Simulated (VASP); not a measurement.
Computed with PBE GGA, VASP's PBE PAW potentials (set 64) (plane waves; VASP).

VASP input:

**POSCAR**
```
PtS2
1
    1.7575153706    -3.0441068491     0.0000000000
    1.7575153706     3.0441068491    -0.0000000000
    0.0000000000     0.0000000000     4.1530916586
Pt S
1 2
Direct
  0.0000000000   0.0000000000   1.0000000000
  0.3333330000   0.6666670000   0.2855151371
  0.6666670000   0.3333330000   0.7144848629
```

INCAR:
```
# general
SYSTEM  = PtS2
PREC    = Accurate
ENCUT   = 500
LREAL   = .FALSE.   # projection in real space or not
LASPH   = .TRUE.

# electronic loop
EDIFF   = 1E-6   # SCF stop (eV)
NELM    = 100
ALGO    = Normal
LMAXMIX = 6   # l cut-off of mixed one-centre charges

# smearing
ISMEAR  = 1   # Methfessel-Paxton
SIGMA   = 0.1   # width (eV)

# functional
GGA     = PE

# ions
IBRION  = 2   # conjugate gradients
NSW     = 40
ISIF    = 3
EDIFFG  = -0.02
PSTRESS = 200

# output
LWAVE   = .FALSE.
LCHARG  = .FALSE.
```

KPOINTS:
```
kpoints
0
Gamma
10 10 8
```

POTCAR, in this order: Pt S (PBE.64 set). Program: vasp_std.

What VASP printed:

**OUTCAR**
```
 ion  position               nearest neighbor table
   1  0.000  0.000  0.000-   2 2.35   3 2.35   3 2.35   2 2.35   3 2.35   2 2.35
   2  0.333  0.667  0.286-   1 2.35   1 2.35   1 2.35   3 2.70   3 2.70   3 2.70
   3  0.667  0.333  0.714-   1 2.35   1 2.35   1 2.35   2 2.70   2 2.70   2 2.70
  LATTYP: Found a hexagonal cell.
 ALAT       =     3.5150315485
 C/A-ratio  =     1.1815232954
 Subroutine PRICEL returns:
 Original cell was already a primitive cell.
 Subroutine GETGRP returns: Found 12 space group operations
The static configuration has the point symmetry D_3d.
The dynamic configuration has the point symmetry D_3d.
 Subroutine INISYM returns: Found 12 space group operations
 Subroutine IBZKPT returns following result:
 Found     94 irreducible k-points:

 Following reciprocal coordinates:
            Coordinates               Weight
  0.000000  0.000000  0.000000      1.000000
  0.100000  0.000000  0.000000      6.000000
  0.200000  0.000000  0.000000      6.000000
  0.300000  0.000000  0.000000      6.000000
  0.400000  0.000000  0.000000      6.000000
  0.500000  0.000000  0.000000      3.000000
  0.100000  0.100000  0.000000      6.000000
  0.200000  0.100000  0.000000     12.000000
  0.300000  0.100000  0.000000     12.000000
  0.400000  0.100000  0.000000     12.000000
  0.200000  0.200000  0.000000      6.000000
  0.300000  0.200000  0.000000     12.000000
  0.400000  0.200000  0.000000      6.000000
  0.300000  0.300000  0.000000      6.000000
  0.000000  0.000000  0.125000      2.000000
  0.100000  0.000000  0.125000      6.000000
  0.000000  0.100000  0.125000      6.000000
  0.200000  0.000000  0.125000      6.000000
  0.000000  0.200000  0.125000      6.000000
  0.300000  0.000000  0.125000      6.000000
  0.000000  0.300000  0.125000      6.000000
  0.400000  0.000000  0.125000      6.000000
  0.000000  0.400000  0.125000      6.000000
  0.500000  0.000000  0.125000      6.000000
  0.100000  0.100000  0.125000     12.000000
  0.200000  0.100000  0.125000     12.000000
 -0.100000  0.300000  0.125000     12.000000
  0.300000  0.100000  0.125000     12.000000
 -0.100000  0.400000  0.125000     12.000000
  0.400000  0.100000  0.125000     12.000000
 -0.100000  0.500000  0.125000     12.000000
  0.200000  0.200000  0.125000     12.000000
  0.300000  0.200000  0.125000     12.000000
 -0.200000  0.500000  0.125000     12.000000
  0.400000  0.200000  0.125000     12.000000
  0.300000  0.300000  0.125000     12.000000
  0.000000  0.000000  0.250000      2.000000
  0.100000  0.000000  0.250000      6.000000
  0.000000  0.100000  0.250000      6.000000
  0.200000  0.000000  0.250000      6.000000
   k-points           NKPTS =     94   k-points in BZ     NKDIM =     94   number of bands    NBANDS=     15
   number of dos      NEDOS =    301   number of ions     NIONS =      3
   total plane-waves  NPLWV =  23520
   dimension x,y,z NGX =    28 NGY =   28 NGZ =   30
   dimension x,y,z NGXF=    56 NGYF=   56 NGZF=   60
   ions per type =               1   2
   PREC   = accura    normal or accurate (medium, high low for compatibility)
   ISTART =      0    job   : 0-new  1-cont  2-samecut
   ICHARG =      2    charge: 1-file 2-atom 10-const
   ISPIN  =      1    spin polarized calculation?
   LNONCOLLINEAR =      F non collinear calculations
   LSORBIT =      F    spin-orbit coupling
   INIWAV =      1    electr: 0-lowe 1-rand  2-diag
   ENCUT  =  500.0 eV  36.75 Ry    6.06 a.u.   6.41  6.41  7.57*2*pi/ulx,y,z
   NELM   =    100;   NELMIN=  2; NELMDL= -5     # of ELM steps
   EDIFF  = 0.1E-05   stopping-criterion for ELM
   LREAL  =      F    real-space projection
...
```

**OSZICAR**
```
       N       E                     dE             d eps       ncg     rms          rms(c)
DAV:   1     0.114056656156E+03    0.11406E+03   -0.10728E+04  2900   0.130E+03
DAV:   2    -0.113233592818E+02   -0.12538E+03   -0.12267E+03  3541   0.253E+02
DAV:   3    -0.159502673899E+02   -0.46269E+01   -0.45940E+01  3611   0.520E+01
DAV:   4    -0.159926988587E+02   -0.42431E-01   -0.42421E-01  3618   0.555E+00
DAV:   5    -0.159932511844E+02   -0.55233E-03   -0.55231E-03  3681   0.600E-01    0.220E+01
DAV:   6    -0.150383520396E+02    0.95490E+00   -0.74006E+00  2918   0.270E+01    0.143E+01
DAV:   7    -0.148540700765E+02    0.18428E+00   -0.12772E+00  2876   0.123E+01    0.665E+00
DAV:   8    -0.148306424554E+02    0.23428E-01   -0.61039E-02  3520   0.219E+00    0.144E+00
DAV:   9    -0.148272682731E+02    0.33742E-02   -0.11444E-02  3345   0.113E+00    0.186E-01
DAV:  10    -0.148274015638E+02   -0.13329E-03   -0.10561E-03  3513   0.274E-01    0.992E-02
DAV:  11    -0.148274362829E+02   -0.34719E-04   -0.72376E-05  3471   0.839E-02    0.307E-02
DAV:  12    -0.148274305286E+02    0.57543E-05   -0.40932E-05  3415   0.689E-02    0.114E-02
DAV:  13    -0.148274313511E+02   -0.82247E-06   -0.19016E-06  2082   0.127E-02
   1 F= -.92801531E+01 E0= -.92800471E+01  d E =-.928015E+01
       N       E                     dE             d eps       ncg     rms          rms(c)
DAV:   1    -0.148244986595E+02    0.29319E-02   -0.11232E-02  2820   0.694E-01    0.749E-02
DAV:   2    -0.148245058012E+02   -0.71417E-05   -0.57045E-04  3660   0.204E-01    0.399E-02
DAV:   3    -0.148245004496E+02    0.53516E-05   -0.12627E-05  3486   0.327E-02    0.178E-02
DAV:   4    -0.148244984826E+02    0.19670E-05   -0.12518E-05  3233   0.243E-02    0.700E-03
DAV:   5    -0.148244986695E+02   -0.18685E-06   -0.53384E-07  1760   0.626E-03
   2 F= -.92802779E+01 E0= -.92802152E+01  d E =-.124749E-03
```

**OUTCAR**
```
------------------------ aborting loop because EDIFF is reached ----------------------------------------
  FORCE on cell =-STRESS in cart. coord.  units (eV):
  Direction    XX          YY          ZZ          XY          YZ          ZX
  --------------------------------------------------------------------------------------
  Total        5.5195381      5.5195421      5.5105427      0.0000000      0.0000000      0.0000000
  in kB      199.1096057    199.1097494    198.7851110      0.0000000      0.0000000      0.0000000
  external PRESSURE =      -0.9985113 kB  Pullay stress =     200.0000000 kB
  volume of cell :       44.41
      direct lattice vectors                 reciprocal lattice vectors
     1.757421953 -3.043945212  0.000000000     0.284507656 -0.164260512 -0.000000000
     1.757421953  3.043945212  0.000000000     0.284507656  0.164260512  0.000000000
     0.000000000 -0.000000000  4.151243710     0.000000000  0.000000000  0.240891663
 POSITION                                       TOTAL-FORCE (eV/Angst)
 -----------------------------------------------------------------------------------
      0.00000     -0.00000      4.15124         0.000000     -0.000000      0.000000
      1.75742      1.01465      1.18727        -0.000000      0.000000      0.013111
      1.75742     -1.01465      2.96397         0.000000      0.000000     -0.013111
 -----------------------------------------------------------------------------------
    total drift:                                0.000000     -0.000000      0.000000
  FREE ENERGIE OF THE ION-ELECTRON SYSTEM (eV)
  ---------------------------------------------------
  free  energy   TOTEN  =       -14.8244986695 eV

  energy  without entropy=      -14.8243107029  energy(sigma->0) =      -14.82443601
  enthalpy is  TOTEN    =        -9.2802778672 eV   P V=        5.5442208022

 reached required accuracy - stopping structural energy minimisation
```
(Selected blocks of OUTCAR.)

File CONTCAR:
```
PtS2
   1.00000000000000
     1.7574219534660482   -3.0439452120320620    0.0000000000000000
     1.7574219534660482    3.0439452120320620    0.0000000000000000
     0.0000000000000000   -0.0000000000000000    4.1512437097385524
  Pt              S
     1     2
Direct
     0.0000000000000000    0.0000000000000000    1.0000000000000000
     0.3333330000000032    0.6666669999999968    0.2860042779334161
     0.6666669999999968    0.3333330000000032    0.7139957220665839
```

**OUTCAR**
```
 val. band max:       10.1108639606   @ k =   0.0000   0.3000   0.3750

 cond. band min:      10.1951722277   @ k =   0.2000   0.1000   0.5000


 Fermi energy:        10.1587670757

 k-point     1 :       0.0000    0.0000    0.0000
  band No.  band energies     occupation
      1      -6.9332      2.00000
      2      -1.8898      2.00000
      3       1.7408      2.00000
      4       2.5908      2.00000
      5       2.5908      2.00000
      6       5.7819      2.00000
      7       5.7819      2.00000
      8       7.6788      2.00000
      9       8.6044      2.00000
     10       8.6044      2.00000
     11      10.6712     -0.00000
     12      10.6712     -0.00000
     13      10.7756     -0.00000
     14      13.0952      0.00000
     15      16.0382      0.00000

 k-point     2 :       0.1000    0.0000    0.0000
  band No.  band energies     occupation
      1      -6.7946      2.00000
      2      -2.0774      2.00000
      3       1.8962      2.00000
      4       2.6838      2.00000
      5       2.8401      2.00000
      6       5.5775      2.00000
      7       5.6761      2.00000
      8       7.2368      2.00000
      9       8.3222      2.00000
     10       8.3641      2.00000
     11       9.6138      2.00000
     12      10.9857     -0.00000
     13      11.9373     -0.00000
     14      13.6370      0.00000
     15      16.5132      0.00000

 k-point     3 :       0.2000    0.0000    0.0000
  band No.  band energies     occupation
      1      -6.3938      2.00000
      2      -2.5198      2.00000
      3       2.3375      2.00000
      4       2.9412      2.00000
      5       3.3827      2.00000
      6       4.8656      2.00000
      7       5.4377      2.00000
      8       6.4271      2.00000
      9       7.8412      2.00000
     10       7.9092      2.00000
     11       8.8770      2.00000
     12      11.6954     -0.00000
     13      12.4021      0.00000
     14      14.9189      0.00000
     15      16.5612      0.00000
...
```

Without a dispersion term in the relaxation, distances and binding between the weakly bound layers, chains or molecules are unreliable, and so is what depends on them. Unless said otherwise, spin-orbit coupling is left out, though it shifts the bands of the heavy elements here.

The compound is PtS2 in the 1T layered structure. This run relaxes it under an external pressure of 20 GPa. It comes out as a metal: band 11 is empty at Γ but full at the next k-point. The printed band maximum and minimum are only the mesh levels nearest the Fermi energy, not the edges of a gap. Symmetry was kept, so distortions that lower it aren't found.
